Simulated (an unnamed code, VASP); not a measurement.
**TaSe2 (1T-TaSe2 bilayer, AA) in two plane-wave programs**

Wanted: the spread between two codes on one cell, functional and k mesh. The structure shown is the start of the unnamed-code relaxation below; VASP solves that cell, so the two are compared at the walk's first step.

Program: the unnamed code. Level of theory: plane waves, with VASP 6.6.1 beside it; PBE with D4. Results are calculated unless marked as measured.

### 1. The starting structure

The cell holds 6 atoms: 4 Se and 2 Ta. Its edges and angles: a = 3.470 Å, b = 3.470 Å, c = 52.235 Å, α = 90.0°, β = 90.0°, γ = 120.0°. Vacuum lies along c.

### 2. The unnamed code: relaxation, PBE with D4

The unnamed code runs on its default PAW (the set named soft_2) files.

The two programs are compared at the cell with which this relaxation starts, whose forces are those of its first step.

File input.yaml:

```yaml
crystal:
  lattice:
    - [3.47, 0.0, 0.0]
    - [-1.735, 3.0051081511, 0.0]
    - [0.0, 0.0, 52.2353743538]
  atoms:
    - { symbol: Se, position: [0.6666666667, 0.3333333333, 0.3981975865] }
    - { symbol: Ta, position: [0.0, 0.0, 0.4342621043], spin: 1.0 }
    - { symbol: Se, position: [0.3333333333, 0.6666666667, 0.4703266221] }
    - { symbol: Se, position: [0.6666666667, 0.3333333333, 0.5296733779] }
    - { symbol: Ta, position: [0.0, 0.0, 0.5657378957], spin: 1.0 }
    - { symbol: Se, position: [0.3333333333, 0.6666666667, 0.6018024135] }
  periodic: [true, true, false]
magnetization:
  spin_polarized: true
kpoints:
  mp_grid: { grid: [12, 12, 1] }
hamiltonian:
  xc: pbe
  dispersion: d4
scf:
  occupations: { method: fermi_dirac, width: 0.05 }
  convergence: { dr2_threshold: 1.0e-09 }
relax:
  f_tol: 0.004
  max_steps: 90
  cell: {}
output:
  write_potential: true
  write_density: true
  volumetric_format: npy
```

Started as:

```bash
> dft run input.yaml --threads 4 --pin off --max-ram 12288MiB --backend cpu --events-out ev --progress --plain --runs-dir out
```

Numbers of over 12 decimals in the logs are rounded to 6 here.

The log of the run:

```text
Warning: relax.cell: scf.convergence.dr2_threshold = 1e-9 eV is looser than the 1.40905046054e-10 eV advised for a relaxation that steers and ends on the stress (1e-10 eV for each atom of the cell: 6, times the square of relax.cell.stress_2d_tol = 0.05 N/m over 20.6 Å (the atoms' height at the walk's start and 5 Å past either face), 2.423e-2 GPa, over a crystal's default 0.05). What an SCF threshold leaves in a stress goes as its square root, and in the free energy as the threshold itself, and one threshold admits the most on a small cell: [figures from the program's tests cut] Set scf.convergence.dr2_threshold to 1.40905046054e-10 eV or tighter. [rest of the remark cut]
Engine: dft, aarch64-unknown-linux-gnu
Pseudopotentials: kind: paw
Pseudopotential: Se, paw, valence charge 16, recommended cutoff 420 eV (normal), Se.paw
Pseudopotential: Ta, paw, valence charge 13, recommended cutoff 420 eV (normal), Ta.paw
Functional definition: PBE
  parameter kappa = 0.804
  parameter beta = 0.066725
  exchange = pbe_x(kappa = kappa, mu = beta*pi^2/3)
  correlation = pbe_c(beta = beta)
Crystal: 6 atoms, lattice volume = 544.696 Å³
Basis set: ecut = 420 eV, 10609 PW (Γ), exchange–correlation on 48×48×720 points (8 copies of the dense FFT grid, shifted against one another)
Bands: 56, of which v1, the nominal top of the filled ones, is band 45 counted from 1 (44 counted from 0)
Symmetry: 12 space group operations
Space group: P-3m1 (ITA 164), of the structure as read, at distance tolerance 8.2e-5 Å
Magnetic group: BNS 164.85 (UNI 1315), of the structure as read, at distance tolerance 8.2e-5 Å
k-points: 19 of 144
Non-local potential: Se, projectors of the file, l = 0: 2, l = 1: 2, l = 2: 3, l = 3: 1
Non-local potential: Ta, projectors of the file, l = 0: 3, l = 1: 2, l = 2: 2, l = 3: 1
PAW form: soft (Blöchl's): semilocal exchange-correlation on the pseudo side does not see the compensation charge
PAW one-centre angular grid: Se, 590 points (default); XC on 64 Gauss nodes
PAW one-centre angular grid: Ta, 590 points (default); XC on 64 Gauss nodes
Initial density: superposition of atomic densities (neutral atoms: chi_scale 0, normalization atom)
Starting moments: Σ|m| = 2 μB on 2 of 6 sites
Initial wavefunctions: pseudopotential atomic-orbital guess
Functional: x = pbe(κ = 0.804, μ = 0.219515), c = pbe(β = 0.066725)
iter 1 solved again at ethr=2.81e-3 eV; its pass at ethr=3.10e-3 eV (dr2=2.53e0 eV) is discarded
SCF iter   1: F=—  HF=-41746.766187 eV  |F-HF|=—  |Δ(HF+E_count)|=         —  Δρ=1.09e-2 (↑1.09e-2 ↓8.01e-3)  dr2=2.51e0  dr2_m=7.36e-2  M=0.921 μB ∫|m|=1.331 μB  β_m=0.30  ethr=2.81e-3  ⟨swp⟩=1.9  Hψ=13910  notcnv=0
Mixer restart at iter 1: flushing history
preconditioner: auto → LDOS  [metal: Δε(μ)=0.033 eV  Ē_g=8.333 eV  σ=0.050 eV  W_gap=0.16  n_scr=32 (ndim 8)  ℏωp=9.3 eV  f_vac=0.724  D(μ)=3.12/eV (n_scr^D=16)]
spin=Collinear: LDOS preconditioning applied to the charge; magnetization (m = ρ↑ − ρ↓) channel mixes plain (no charge-response kernel on spin).
SCF iter   2: F=—  HF=-41746.346148 eV  |F-HF|=—  |Δ(HF+E_count)|=   4.20e-1  Δρ=7.55e-3 (↑7.55e-3 ↓5.34e-3)  dr2=9.84e-1  dr2_m=4.34e-2  M=0.828 μB ∫|m|=1.221 μB  β_m=0.52  ethr=2.79e-3  ⟨swp⟩=2.9  Hψ=3251  notcnv=0
SCF iter   3: F=—  HF=-41746.203028 eV  |F-HF|=—  |Δ(HF+E_count)|=   1.43e-1  Δρ=2.54e-3 (↑2.54e-3 ↓1.74e-3)  dr2=4.39e-2  dr2_m=1.18e-2  M=0.570 μB ∫|m|=0.878 μB  β_m=0.58  ethr=1.09e-3  ⟨swp⟩=4.1  Hψ=4071  notcnv=0  defer=10
SCF iter   4: F=—  HF=-41746.283611 eV  |F-HF|=—  |Δ(HF+E_count)|=         —  Δρ=2.05e-3 (↑2.05e-3 ↓2.05e-3)  dr2=1.90e-3  dr2_m=2.01e-2  M=0.192 μB ∫|m|=0.378 μB  β_m=0.58  ethr=4.88e-5  ⟨swp⟩=3.0  Hψ=4433  notcnv=0  defer=73
SCF iter   5: F=—  HF=-41746.287830 eV  |F-HF|=—  |Δ(HF+E_count)|=   4.22e-3  Δρ=1.22e-3 (↑1.22e-3 ↓1.21e-3)  dr2=2.92e-4  dr2_m=7.25e-3  M=0.124 μB ∫|m|=0.252 μB  β_m=0.79  ethr=2.11e-6  ⟨swp⟩=3.3  Hψ=4509  notcnv=0  defer=73
SCF iter   6: F=—  HF=-41746.292209 eV  |F-HF|=—  |Δ(HF+E_count)|=   4.38e-3  Δρ=1.76e-4 (↑1.52e-4 ↓1.76e-4)  dr2=5.56e-5  dr2_m=1.27e-4  M=0.020 μB ∫|m|=0.048 μB  β_m=0.82  ethr=3.25e-7  ⟨swp⟩=4.3  Hψ=5416  notcnv=0  defer=77
SCF iter   7: F=—  HF=-41746.292434 eV  |F-HF|=—  |Δ(HF+E_count)|=   2.25e-4  Δρ=5.33e-5 (↑5.33e-5 ↓5.25e-5)  dr2=8.07e-6  dr2_m=1.29e-5  M=0.006 μB ∫|m|=0.015 μB  β_m=0.83  ethr=6.18e-8  ⟨swp⟩=3.4  Hψ=4654  notcnv=0  defer=79
[...]
the starting moments were not kept: the SCF closed with an absolute magnetisation of 2.5e-6 μB, where they sum to 2 μB in size (2 sites). That is at most 0.1 of that sum. Measured as dr2_m measures the in/out step, that magnetisation stands 3.6e-13 eV from none, at or under the dr2_threshold of 1.0e-9 eV: it is no larger than a step whose dr2_m would equal this threshold.
SCF 9 converged in 4 iterations: F = -41747.477459 eV  dr2 = 2.98e-10
relax step   9: F+E_penalty+E_count = -41747.47745922 eV  Δ(F+E_penalty+E_count) = +1.883e-4 eV  max|allowed force component| = 1.171e-3 eV/Å  Δτ_max = 0.0000 Å  P = +0.005 N/m  Ω = 539.802 Å³  fix = [c, alpha, beta]  reactions: c +0.000 N/m  stress off target by 4.69e-3 N/m on what of the cell is left free  SCF on the basis re-selected at this cell (its energy is not comparable with the rows above)  (4 SCF iters)
basis re-selected at this cell: Δ(F+E_penalty+E_count) = +1.883e-4 eV, ΔP = +0.004 N/m vs the last step (what re-selecting the basis moved, of the pressure what is left beyond the Pulay correction that the steps carried, after the strain that the cell walked since its last selection, with what the two solves' SCF thresholds leave and, on support functions, any second-order correction that the steps lacked; it is no m [...]
WARN: The input density's exchange-correlation potential varies sharply where the density is thin. Do not read a vacuum level from v_tot or v_xc, or from such a field of the output density. On a cell that repeats whose density bears no net charge and no dipole along the vacuum's axis use v_es (v_loc + v_h of the components); under efield.dipole_correction with no amplitude use v_es + v_field, which holds any external [...]
SCF converged after 4 iterations
Magnetization: -0.0000 μB (45.0000 up, 45.0000 down)
Absolute magnetization: 0.0000 μB (∫|ρ↑−ρ↓|, with the PAW one-centre terms)
Spin contamination: 0.0000 ħ² per cell (⟨S²⟩ above its minimum at these occupations)
Per-site moments (μB) at R_I (Å): [(7.633739482844798e-8, 1.073756), (-5.762573155412773e-7, 1.070516), (6.326771328549121e-8, 1.070516), (6.32677134025231e-8, 1.070516), (-5.762573155777951e-7, 1.070516), (7.633739466192875e-8, 1.073756)]
Free energy (F): -41747.477459 eV
Harris-Foulkes:  -41747.477459 eV  (|F-HF|=4.32e-9)
Internal energy: -41747.448974 eV  (E = F + TS)
E sigma→0 (E₀):  -41747.463217 eV
Entropy (-TS):   -0.028485 eV (-4.748 meV/atom)
Fermi energy:    -4.722341 eV
--- Per-component energies (eV) ---
  E_band       = -3229.266509
  E_kinetic    = 1207.017942
  E_local      = -654613.055711  (includes V_loc(G=0)·N_el)
  E_nonlocal   = -2354.476074
  E_hartree    = 326341.914700
  E_xc         = -855.162306
  E_vxc        = -802.674340  (∫ρ·V_xc dr)
  E_paw        = -24438.127351  (= ΣΔE_a)
  E_vpaw       = 650.093003  (= ΣTr[D̂ρ^β])
  E_aug_tail   = -0.001994  (compensation charges beyond the density's cutoff)
  E_ewald      = 312966.368928
  E_disp       = -1.927108  (pairwise vdW)
  E_smearing   = -0.028485  (= −TS)
  E_closure    = 0.000000  (closes the sum)
  Σ components = -41747.477459   (vs F -41747.477459, Δ=0.00e0)
--- Forces (eV/Å), atoms counted from 1 ---
  atom   1  Se    -0.00000000     0.00000000     0.00117096
  atom   2  Ta    -0.00000000    -0.00000000    -0.00062908
  atom   3  Se     0.00000000    -0.00000000    -0.00064806
  atom   4  Se    -0.00000000     0.00000000     0.00064806
  atom   5  Ta     0.00000000     0.00000000     0.00062908
  atom   6  Se     0.00000000    -0.00000000    -0.00117096
  max |Σ_I F_I| component: 5.78e-19 eV/Å
--- 2D stress c σ (N/m, compression-positive) ---
        0.004689      -0.000000       0.000000
        0.000000       0.004689       0.000000
        0.000000       0.000000       0.000000
  P = ½ c Tr σ = 0.0047 N/m
--- Band table (eV; the first three rows and the last of 38) ---
  k-point 0 ↑: bands = [... 41 lower, -4.7916, -4.7841, -4.6810, -4.6810, -4.4678, -4.4678, -4.4571, -4.4571, ... 7 higher]
  k-point 1 ↑: bands = [... 41 lower, -5.7049, -5.3429, -5.2496, -4.7395, -4.4366, -4.0482, -3.9285, -3.8918, ... 7 higher]
  k-point 2 ↑: bands = [... 41 lower, -6.2070, -5.9001, -5.7944, -4.9210, -4.7098, -3.7807, -3.4135, -3.3472, ... 7 higher]
  k-point 18 ↓: bands = [... 41 lower, -8.0101, -8.0101, -7.9181, -3.4539, -3.4539, -3.2176, -3.2047, -3.0335, ... 7 higher]
  the weakly bound empty levels are not read free of the cell's end (no_gap_told)
--- Relaxed structure (8 steps of the walk, 8 accepted, 1 SCFs on fresh bases) ---
  F+E_penalty+E_count = -41747.47745922 eV   max|allowed force component| = 1.171e-3 eV/Å   (the final SCF, on the basis selected at the relaxed cell)
  cell:  # Å, volume = 539.8018 Å³
    - [3.454375, 0.0, 0]
    - [-1.727187, 2.991577, 0]
    - [0, 0, 52.2353743538]
  atoms:
    - { symbol: Se, position: [0.666667, 0.333333, 0.408276] }
    - { symbol: Ta, position: [6.7273403547454575e-18, 0, 0.440300] }
    - { symbol: Se, position: [0.333333, 0.666667, 0.472090] }
    - { symbol: Se, position: [0.666667, 0.333333, 0.527910] }
    - { symbol: Ta, position: [-6.727340354745458e-18, 0, 0.559700] }
    - { symbol: Se, position: [0.333333, 0.666667, 0.591724] }
```

Elapsed: 3 min, on 4 threads of Arm Neoverse V1, shared host; peak memory 1.6 GiB.

In the SCF lines HF is the Harris–Foulkes energy and dr2 the Hartree energy of the density residual, in eV; the loop may stop once dr2 is under the threshold and the program's other checks hold. Hψ counts applications of the Hamiltonian.

(Continued in part 2 of 2.)

[Lines on the potential files, build, host, timing and source positions are cut from VASP's logs without a mark.]

[Logs are printed without paths, hosts, clocks, repeated set-up lines and the standing remarks that a program may print on its own settings, such as how far it seeks lower states.]

[Hosts, paths, dates, database ids (printed as entryN), source tags and the programs' standing remarks are cut or masked in the printed files.]

[VASP runs that did not converge can be left out without a line of their own.]
